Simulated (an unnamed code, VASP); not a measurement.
## PbS2: VASP beside the unnamed code

Wanted: the spread between two codes on one cell, functional and k mesh. The cell is generated by rule, not measured, and may not be a known phase. The cell is taken from a series of runs on this material, whose earlier steps may have relaxed, scaled, displaced or heated it; both programs get it as it stands.

Calculated with the unnamed code; plane waves, with VASP 6.6.1 beside it; LDA.

The structure was built from a prototype and need not be the compound's stable phase.

### Step 1. The structure

Symmetry: Fm-3m, No. 225, cubic system. The conventional cell has a = 6.220 Å, b = 6.220 Å, c = 6.220 Å, α = 90.00°, β = 90.00°, γ = 90.00°. Nearest to Pb lie 8 S at 2.69 Å. S has 4 Pb at 2.69 Å nearest. Farther neighbours and most contacts between anions are not listed.

As a file:

```cif
data_structure
_symmetry_space_group_name_H-M 'P 1'
_symmetry_Int_Tables_number 1
_cell_length_a 4.3984
_cell_length_b 4.3984
_cell_length_c 4.3984
_cell_angle_alpha 60.000
_cell_angle_beta 60.000
_cell_angle_gamma 60.000
_cell_volume 60.17
loop_
_atom_site_label
_atom_site_type_symbol
_atom_site_fract_x
_atom_site_fract_y
_atom_site_fract_z
_atom_site_occupancy
Pb1 Pb 0.00000 0.00000 0.00000 1
S2 S 0.25000 0.25000 0.25000 1
S3 S 0.75000 0.75000 0.75000 1
```

### Step 2. The unnamed code: relaxation of cell and atoms, LDA

The unnamed code runs on its default PAW (the set named soft_2) files.

The relaxed volume is the usual yardstick between codes: in a stiff, nearly cubic crystal its relative difference is about their pressure difference at one cell divided by the bulk modulus.

Contents of input.yaml:

```yaml
crystal:
  lattice:
    - [0.0, 3.11013, 3.11013]
    - [3.11013, 0.0, 3.11013]
    - [3.11013, 3.11013, 0.0]
  atoms:
    - { symbol: Pb, position: [0.0, 0.0, 0.0] }
    - { symbol: S, position: [0.25, 0.25, 0.25] }
    - { symbol: S, position: [0.75, 0.75, 0.75] }
kpoints:
  mp_grid: { grid: [6, 6, 6] }
hamiltonian:
  xc: lda
scf:
  occupations: { method: gaussian, width: 0.1 }
output:
  forces: true
  stress: true
  eigenvalues: true
relax:
  adjacent_minimum: "off"
  f_tol: 0.05
  max_steps: 80
  cell: { stress_tol: 0.5 }
```

Run with:

```
dft run input.yaml --threads 4 --pin off --max-ram 8192MiB --backend cpu --events-out ev --progress --plain --runs-dir out
```

Numbers of over 12 decimals in the logs are rounded to 6 here.

The program printed:

```text
The last accepted step is kept in <dir> (removed where the run ends without a failure and the disk answers)
Engine: dft, aarch64-unknown-linux-gnu
Pseudopotentials: kind: paw
Pseudopotential: Pb, paw, valence charge 14, recommended cutoff 420 eV (normal), Pb.paw
Pseudopotential: S, paw, valence charge 6, recommended cutoff 420 eV (normal), S.paw
Functional definition: SPW92
  exchange = slater_x
  correlation = pw_c
Crystal: 3 atoms, lattice volume = 60.168 Å³
Basis set: ecut = 420 eV, 1243 PW (Γ)
Bands: 17, of which v1, the nominal top of the filled ones, is band 13 counted from 1 (12 counted from 0)
Symmetry: 48 space group operations
Space group: Fm-3m (ITA 225), of the structure as read, at distance tolerance 3.9e-5 Å
k-points: 16 of 216
Non-local potential: Pb, projectors of the file, l = 0: 2, l = 1: 2, l = 2: 2, l = 3: 2
Non-local potential: S, projectors of the file, l = 0: 2, l = 1: 2, l = 2: 2
PAW form: soft (Blöchl's): semilocal exchange-correlation on the pseudo side does not see the compensation charge
PAW frozen core: Pb, regenerated for the run's functional, and the local potential with it (the file was generated under x = pbe(κ = 0.804, μ = 0.219515), c = pbe(β = 0.066725))
PAW frozen core: S, regenerated for the run's functional, and the local potential with it (the file was generated under x = pbe(κ = 0.804, μ = 0.219515), c = pbe(β = 0.066725))
PAW one-centre angular grid: Pb, 590 points (default); XC on 64 Gauss nodes
PAW one-centre angular grid: S, 110 points (default); XC on 64 Gauss nodes
Initial density: superposition of atomic densities (neutral atoms: chi_scale 0, normalization atom), corrected by the library's trained network
Initial wavefunctions: pseudopotential atomic-orbital guess
Functional: x = slater, c = lda
SCF iter   1: F=—  HF=-13340.176931 eV  |F-HF|=—  |Δ(HF+E_count)|=         —  Δρ=1.04e-2  dr2=6.39e-2  ethr=1.77e-3  ⟨swp⟩=6.4  Hψ=1595  notcnv=0
preconditioner: auto → LDOS  [metal: Δε(μ)=0.061 eV  Ē_g=13.848 eV  σ=0.100 eV  W_gap=0.33  n_scr=14 (ndim 8)  ℏωp=24.4 eV  f_vac=0.028  D(μ)=3.84/eV (n_scr^D=50)  β→1.0]
SCF iter   2: F=—  HF=-13340.161202 eV  |F-HF|=—  |Δ(HF+E_count)|=   1.57e-2  Δρ=3.57e-3  dr2=1.56e-2  ethr=2.46e-4  ⟨swp⟩=1.1  Hψ=402  notcnv=0
SCF iter   3: F=—  HF=-13340.156158 eV  |F-HF|=—  |Δ(HF+E_count)|=   5.04e-3  Δρ=2.14e-3  dr2=1.47e-3  ethr=6.00e-5  ⟨swp⟩=2.1  Hψ=519  notcnv=0
SCF iter   4: F=—  HF=-13340.155761 eV  |F-HF|=—  |Δ(HF+E_count)|=   3.98e-4  Δρ=2.29e-4  dr2=4.32e-5  ethr=5.64e-6  ⟨swp⟩=2.0  Hψ=403  notcnv=0
SCF iter   5: F=—  HF=-13340.155739 eV  |F-HF|=—  |Δ(HF+E_count)|=   2.15e-5  Δρ=7.44e-5  dr2=2.20e-6  ethr=1.66e-7  ⟨swp⟩=2.0  Hψ=481  notcnv=0
SCF iter   6: F=—  HF=-13340.155739 eV  |F-HF|=—  |Δ(HF+E_count)|=   2.79e-7  Δρ=1.32e-5  dr2=1.92e-7  ethr=8.46e-9  ⟨swp⟩=2.2  Hψ=429  notcnv=0
SCF iter   7: F=-13340.155739 eV  HF=-13340.155739 eV  |F-HF|=2.74e-9  |Δ(HF+E_count)|=   6.40e-8  Δρ=2.25e-6  dr2=6.47e-9  ethr=3.85e-10  ⟨swp⟩=6.4  Hψ=1292  notcnv=0
SCF 1 converged in 7 iterations: F = -13340.155739 eV  dr2 = 6.47e-9
  greatest PAW one-centre occupation: 0.983 electrons in one spin orbital (limit 2), on the Pb atom at site 0 (counted from 0), in its partial waves of l = 2
relax step   1: F+E_penalty+E_count = -13340.15573868 eV  Δ(F+E_penalty+E_count) = +0.000e0 eV  max|allowed force component| = 8.327e-17 eV/Å  Δτ_max = 0.0000 Å  P = +15.299 GPa  Ω = 60.168 Å³  (7 SCF iters, dr2 threshold 1.00e-7 eV, accepted)
[...]
relax step   2: F+E_penalty+E_count = -13340.60324489 eV  Δ(F+E_penalty+E_count) = -4.475e-1 eV  max|allowed force component| = 2.467e-16 eV/Å  Δτ_max = 0.0000 Å  P = +1.981 GPa  Ω = 69.404 Å³  energy of the carried Pulay correction = -1.028e-3 eV  (6 SCF iters, dr2 threshold 3.00e-7 eV, accepted)
[...]
relax step   3: F+E_penalty+E_count = -13340.61563225 eV  Δ(F+E_penalty+E_count) = -1.239e-2 eV  max|allowed force component| = 3.577e-16 eV/Å  Δτ_max = 0.0000 Å  P = +0.534 GPa  Ω = 71.023 Å³  energy of the carried Pulay correction = -1.194e-3 eV  (5 SCF iters, dr2 threshold 3.00e-7 eV, accepted)
[...]
relax step   4: F+E_penalty+E_count = -13340.61664919 eV  Δ(F+E_penalty+E_count) = -1.017e-3 eV  max|allowed force component| = 2.220e-16 eV/Å  Δτ_max = 0.0000 Å  P = -0.009 GPa  Ω = 71.689 Å³  energy of the carried Pulay correction = -1.260e-3 eV  (4 SCF iters, dr2 threshold 3.00e-7 eV, accepted)
[...]
relax step   5: F+E_penalty+E_count = -13340.61859765 eV  Δ(F+E_penalty+E_count) = -1.948e-3 eV  max|allowed force component| = 2.837e-16 eV/Å  Δτ_max = 0.0000 Å  P = +0.019 GPa  Ω = 71.689 Å³  stress off target by 1.94e-2 GPa  SCF on the basis re-selected at this cell (its energy is not comparable with the rows above)  (5 SCF iters)
basis re-selected at this cell: Δ(F+E_penalty+E_count) = -1.948e-3 eV, ΔP = +0.028 GPa vs the last step (what re-selecting the basis moved, of the pressure what is left beyond the Pulay correction that the steps carried, after the strain that the cell walked since its last selection, with what the two solves' SCF thresholds leave and, on support functions, any second-order correction that the steps lacked; it is no measure of the basis error at this ecutwfc). The dense FFT grid was sized anew with the basis: this SCF ran on 32×32×32 points, the steps before it on 30×30×30, so part of this shift can come from that change (see relax.cell in the input reference). [rest of the remark cut]
SCF converged after 5 iterations
Free energy (F): -13340.618598 eV
Harris-Foulkes:  -13340.618598 eV  (|F-HF|=2.11e-9)
Internal energy: -13340.591086 eV  (E = F + TS)
E sigma→0 (E₀):  -13340.604842 eV
Entropy (-TS):   -0.027511 eV (-9.170 meV/atom)
Fermi energy:    6.785738 eV
--- Per-component energies (eV) ---
  E_band       = -67.051154
  E_kinetic    = 500.920227
  E_local      = -1441.476145  (includes V_loc(G=0)·N_el)
  E_nonlocal   = 414.858585
  E_hartree    = 556.851884
  E_xc         = -409.816666
  E_vxc        = -306.604930  (∫ρ·V_xc dr)
  E_paw        = -11240.738909  (= ΣΔE_a)
  E_vpaw       = -348.451644  (= ΣTr[D̂ρ^β])
  E_aug_tail   = 0.000050  (compensation charges beyond the density's cutoff)
  E_ewald      = -1721.418794
  E_core_change = 0.228681  (= ΣΔE_core)
  E_smearing   = -0.027511  (= −TS)
  E_closure    = 0.000000  (closes the sum)
  Σ components = -13340.618598   (vs F -13340.618598, Δ=0.00e0)
--- Forces (eV/Å), atoms counted from 1 ---
  atom   1  Pb     0.00000000     0.00000000     0.00000000
  atom   2  S     -0.00000000    -0.00000000    -0.00000000
  atom   3  S      0.00000000     0.00000000     0.00000000
  max |Σ_I F_I| component: 2.04e-16 eV/Å
--- Stress (GPa, compression-positive) ---
        0.019378      -0.000000      -0.000000
       -0.000000       0.019378      -0.000000
       -0.000000      -0.000000       0.019378
  P = ⅓ Tr σ = 0.0194 GPa (0.194 kbar)
--- Band table (eV; the first three rows and the last of 16) ---
  k-point 0: bands = [... 9 lower, 4.4164, 4.4164, 5.6066, 5.6066, 5.6066, 9.3515, 9.3515, 9.3515]
  k-point 1: bands = [... 9 lower, 4.2570, 4.2570, 5.4999, 5.4999, 6.6558, 9.7831, 9.7831, 9.8044]
  k-point 2: bands = [... 9 lower, 4.0080, 4.1032, 5.2471, 5.2471, 7.3994, 10.8779, 10.8779, 11.6231]
  k-point 15: bands = [... 9 lower, 3.3496, 5.4328, 6.2594, 7.0715, 7.2475, 11.5894, 11.6123, 12.7634]
--- Relaxed structure (4 steps of the walk, 4 accepted, 1 SCFs on fresh bases) ---
  F+E_penalty+E_count = -13340.61859765 eV   max|allowed force component| = 2.837e-16 eV/Å   (the final SCF, on the basis selected at the relaxed cell)
  cell:  # Å, volume = 71.6894 Å³
    - [0, 3.297173, 3.297173]
    - [3.297173, 0, 3.297173]
    - [3.297173, 3.297173, 0]
  atoms:
    - { symbol: Pb, position: [0, 0, 0] }
    - { symbol: S, position: [0.25, 0.25, 0.25] }
    - { symbol: S, position: [0.75, 0.75, 0.75] }
```

It took 3.5 s on 4 threads of Arm Neoverse N1, shared host; peak memory 0.41 GiB.

In the SCF lines HF is the Harris–Foulkes energy and dr2 the Hartree energy of the density residual, in eV; the loop may stop once dr2 is under the threshold and the program's other checks hold. Hψ counts applications of the Hamiltonian.

### Step 3. VASP: relaxation of cell and atoms, LDA

The same cell, functional (in two slightly different forms), mesh and smearing now go to VASP, with its own data sets.

Lines of VASP's logs that name or quote its potential files are left out.

Contents of INCAR:

```
PREC = Accurate ; ENCUT = 600
EDIFF = 1E-6 ; ISMEAR = 0
SIGMA = 0.1 ; LREAL = False
LASPH = True ; NELM = 60
ALGO = Normal ; ISIF = 3
LWAVE = False ; LCHARG = False
IBRION = 2 ; NSW = 100
EDIFFG = -0.05
```

Contents of POSCAR:

```
PbS2
1.0
    0.0000000000      3.1101300000      3.1101300000
    3.1101300000      0.0000000000      3.1101300000
    3.1101300000      3.1101300000      0.0000000000
Pb S
1 2
Direct
    0.0000000000      0.0000000000      0.0000000000
    0.2500000000      0.2500000000      0.2500000000
    0.7500000000      0.7500000000      0.7500000000
```

Contents of KPOINTS:

```
regular mesh
0
Gamma
  6 6 6
```

The projector-augmented-wave data sets are Pb_d and S (LDA family, release 64).

Run with:

```
mpirun -np 1 vasp_std > vasp.out
```

The program printed:

```text
[banner, memory and clock lines left out]
POSCAR found type information on POSCAR PbS
 POSCAR found :  2 types and       3 ions
 LDA part: xc-table for (Slater(with rela. corr.)+CA(PZ))
 , standard interpolation
 POSCAR, INCAR and KPOINTS ok, starting setup
 FFT: planning ... GRIDC
 FFT: planning ... GRID_SOFT
 FFT: planning ... GRID
 WAVECAR not read
 entering main loop
N       E                     dE             d eps       ncg     rms          rms(c)
DAV:   1     0.234431836109E+03    0.23443E+03   -0.14022E+04   544   0.179E+03
DAV:   2     0.990665317856E+01   -0.22453E+03   -0.21975E+03   571   0.402E+02
DAV:   3    -0.120489250677E+02   -0.21956E+02   -0.21650E+02   764   0.123E+02
DAV:   4    -0.127287714332E+02   -0.67985E+00   -0.67736E+00   661   0.223E+01
DAV:   5    -0.127475829708E+02   -0.18812E-01   -0.18806E-01   811   0.408E+00    0.933E+00
DAV:   6    -0.123750753733E+02    0.37251E+00   -0.10702E+00   822   0.143E+01    0.613E+00
DAV:   7    -0.123590898028E+02    0.15986E-01   -0.11985E-01   636   0.245E+00    0.240E+00
DAV:   8    -0.123555505163E+02    0.35393E-02   -0.12637E-02   763   0.180E+00    0.280E-01
DAV:   9    -0.123554512803E+02    0.99236E-04   -0.72669E-04   715   0.467E-01    0.822E-02
DAV:  10    -0.123554583274E+02   -0.70472E-05   -0.12871E-04   697   0.176E-01    0.172E-02
DAV:  11    -0.123554608240E+02   -0.24966E-05   -0.30593E-05   743   0.872E-02    0.179E-02
DAV:  12    -0.123554600927E+02    0.73134E-06   -0.34182E-06   492   0.243E-02
   1 F= -.12355460E+02 E0= -.12346105E+02  d E =-.123555E+02
       N       E                     dE             d eps       ncg     rms          rms(c)
DAV:   1    -0.243005170822E+02   -0.11945E+02   -0.51047E+02   717   0.498E+02    0.183E+01
DAV:   2    -0.151633368409E+02    0.91372E+01   -0.30092E+01   673   0.808E+01    0.812E+00
DAV:   3    -0.127520793428E+02    0.24113E+01   -0.12782E+01   693   0.504E+01    0.196E+00
DAV:   4    -0.127403534389E+02    0.11726E-01   -0.60838E-01   668   0.107E+01    0.831E-01
DAV:   5    -0.127191384879E+02    0.21215E-01   -0.47437E-02   711   0.325E+00    0.261E-01
DAV:   6    -0.127190939286E+02    0.44559E-04   -0.63076E-03   773   0.883E-01    0.236E-01
DAV:   7    -0.127191203342E+02   -0.26406E-04   -0.72280E-04   616   0.441E-01    0.113E-01
DAV:   8    -0.127190603259E+02    0.60008E-04   -0.67141E-05   558   0.124E-01    0.158E-02
DAV:   9    -0.127190617090E+02   -0.13830E-05   -0.59974E-06   695   0.187E-02    0.580E-03
DAV:  10    -0.127190619030E+02   -0.19407E-06   -0.54818E-07   309   0.786E-03
   2 F= -.12719062E+02 E0= -.12704027E+02  d E =-.363602E+00
       N       E                     dE             d eps       ncg     rms          rms(c)
DAV:   1    -0.146021151596E+02   -0.18831E+01   -0.53301E+01   716   0.109E+02    0.813E+00
DAV:   2    -0.130540226418E+02    0.15481E+01   -0.35584E+00   705   0.419E+01    0.257E+00
DAV:   3    -0.128144215681E+02    0.23960E+00   -0.11306E+00   717   0.173E+01    0.685E-01
DAV:   4    -0.128166406457E+02   -0.22191E-02   -0.29921E-02   601   0.155E+00    0.346E-01
DAV:   5    -0.128170390075E+02   -0.39836E-03   -0.25636E-03   641   0.716E-01    0.678E-02
DAV:   6    -0.128170422800E+02   -0.32725E-05   -0.24350E-04   745   0.149E-01    0.301E-02
DAV:   7    -0.128170377287E+02    0.45513E-05   -0.11804E-05   560   0.252E-02    0.123E-02
DAV:   8    -0.128170381297E+02   -0.40094E-06   -0.25315E-06   621   0.112E-02
   3 F= -.12817038E+02 E0= -.12803418E+02  d E =-.461578E+00
[... lines that VASP prints between these steps are left out, but for these:]
 reached required accuracy - stopping structural energy minimisation
```

(Continued in part 2 of 2.)

[Lines on the potential files, build, host, timing and source positions are cut from VASP's logs without a mark.]

[Logs are printed without paths, hosts, clocks, repeated set-up lines and the standing remarks that a program may print on its own settings, such as how far it seeks lower states.]

[Hosts, paths, dates, database ids (printed as entryN), source tags and the programs' standing remarks are cut or masked in the printed files.]

[VASP runs that did not converge can be left out without a line of their own.]
